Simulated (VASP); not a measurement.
All values below come from PBE GGA, VASP's PBE PAW potentials (set 64) (plane waves; VASP 6.6.1).

Input for VASP

POSCAR:
```
SiC
2.2326460
  0.0000000000   0.9999999988   0.9999999988
  0.9999999988   0.0000000000   0.9999999988
  0.9999999988   0.9999999988   0.0000000000
Si C
1 1
direct
  0.0000000000   0.0000000000   0.0000000000
  0.2500000000   0.2500000000   0.2500000000
```

**INCAR**
```
! general
SYSTEM   = SiC
PREC     = Accurate
ENCUT    = 520
LREAL    = F
LASPH    = T

! electronic loop
EDIFF    = 1E-8
NELM     = 100
ALGO     = Normal

! smearing
ISMEAR   = 0
SIGMA    = 0.01

! functional
GGA      = PE

! output
LWAVE    = F
LCHARG   = F

! other
LEPSILON = T
```

### KPOINTS
```
K-points
0
gamma
  10 10 10
```

POTCAR, in this order: Si C (PBE.64 set). Program: vasp_std.

What VASP printed:

### OUTCAR
```


 HEAD OF MICROSCOPIC STATIC DIELECTRIC TENSOR (INDEPENDENT PARTICLE, excluding Hartree and local field effects)
 ------------------------------------------------------
           7.457850    -0.000000    -0.000000
          -0.000000     7.457850    -0.000000
           0.000000    -0.000000     7.457850
 ------------------------------------------------------

 MACROSCOPIC STATIC DIELECTRIC TENSOR (including local field effects in DFT)
 ------------------------------------------------------
           7.223537    -0.000000     0.000000
           0.000000     7.223537     0.000000
          -0.000000     0.000000     7.223537
 ------------------------------------------------------

 PIEZOELECTRIC TENSOR (including local field effects)  for field in x, y, z        (e  Angst)
          XX          YY          ZZ          XY          YZ          ZX
  --------------------------------------------------------------------------------
  x     0.00000    -0.00000     0.00000     0.00000    -1.33312     0.00000
  y     0.00000     0.00000     0.00000     0.00000     0.00000    -1.33312
  z     0.00000     0.00000     0.00000    -1.33312     0.00000     0.00000

 PIEZOELECTRIC TENSOR (including local field effects)  for field in x, y, z        (C/m^2)
          XX          YY          ZZ          XY          YZ          ZX
  --------------------------------------------------------------------------------
  x     0.00000    -0.00000     0.00000     0.00000    -0.95960     0.00000
  y     0.00000     0.00000     0.00000     0.00000     0.00000    -0.95960
  z     0.00000     0.00000     0.00000    -0.95960     0.00000     0.00000

 BORN EFFECTIVE CHARGES (including local field effects) (in |e|, cummulative output)
 ---------------------------------------------------------------------------------
 ion    1
    1     2.64033     0.00000     0.00000
    2     0.00000     2.64033     0.00000
    3     0.00000     0.00000     2.64033
 ion    2
    1    -2.64033     0.00000     0.00000
    2     0.00000    -2.64033     0.00000
    3     0.00000     0.00000    -2.64033
```
(Selected blocks of OUTCAR.)

### OUTCAR
```
 val. band max:        7.3086363675   @ k =   0.0000   0.0000   0.0000

 cond. band min:       8.7293818303   @ k =   0.5000   0.5000   0.0000


 Fermi energy:         7.4238357618

 k-point     1 :       0.0000    0.0000    0.0000
  band No.  band energies     occupation
      1      -7.5336      2.00000
      2       7.3086      2.00000
      3       7.3086      2.00000
      4       7.3086      2.00000
      5      12.6932      0.00000
      6      14.1274      0.00000
      7      14.1274      0.00000
      8      14.1274      0.00000

 k-point     2 :       0.1000    0.0000    0.0000
  band No.  band energies     occupation
      1      -7.3493      2.00000
      2       6.3065      2.00000
      3       7.1770      2.00000
      4       7.1770      2.00000
      5      13.0462      0.00000
      6      14.3225      0.00000
      7      14.3603      0.00000
      8      14.3603      0.00000

 k-point     3 :       0.2000    0.0000    0.0000
  band No.  band energies     occupation
      1      -6.8057      2.00000
      2       4.2541      2.00000
      3       6.8755      2.00000
      4       6.8755      2.00000
      5      12.8638      0.00000
      6      14.7324      0.00000
      7      14.7324      0.00000
      8      15.4335      0.00000

 k-point     4 :       0.3000    0.0000    0.0000
  band No.  band energies     occupation
      1      -5.9397      2.00000
      2       2.0485      2.00000
      3       6.5652      2.00000
      4       6.5652      2.00000
      5      12.4645      0.00000
      6      14.6851      0.00000
      7      14.6851      0.00000
      8      16.4861      0.00000

 k-point     5 :       0.4000    0.0000    0.0000
  band No.  band energies     occupation
      1      -4.8823      2.00000
      2       0.1167      2.00000
      3       6.3504      2.00000
      4       6.3504      2.00000
      5      12.1889      0.00000
      6      14.3859      0.00000
      7      14.3859      0.00000
...
```

The compound is SiC in the zinc blende structure. This cell is one point of a volume scan, at 1.06 of the reference volume.
